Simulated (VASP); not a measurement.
Data:

```xyz
2
Lattice="1.3059 -2.2618 0.0000 1.3059 2.2618 0.0000 0.0000 0.0000 4.8112" Properties=species:S:1:pos:R:3 pbc="T T T"
Zn     1.3059     0.7539     1.2028
Zn     1.3059    -0.7539     3.6084
```

Method: PBEsol GGA, VASP's PBE PAW potentials (set 64) (plane waves; VASP 6.6.1). Run with 500 eV cut-off, 16×16×8 Γ-centred mesh, first-order Methfessel-Paxton smearing of 0.10 eV, potentials Zn.

Energy and stress use the plane-wave basis of the starting cell.

Q: The ions, cell shape and volume at an external pressure of 5.0 GPa are relaxed. Predict the relaxed structure.

A: 
```xyz
2
Lattice="1.2897 -2.2339 0.0000 1.2897 2.2339 0.0000 0.0000 0.0000 4.6995" Properties=species:S:1:pos:R:3 pbc="T T T"
Zn     1.2897     0.7446     1.1749
Zn     1.2897    -0.7446     3.5247
```
Space group P6_3/mmc (194), at a tolerance of 0.03 Å.

Q: How do energy and volume change from the first to the last step?

A: The energy (σ→0) changes by +10.0 meV/atom and the volume by -4.7 %, in 6 ionic steps.

The compound is Zn in the hcp structure. This run relaxes it under an external pressure of 5 GPa. Symmetry was kept, so distortions that lower it aren't found.
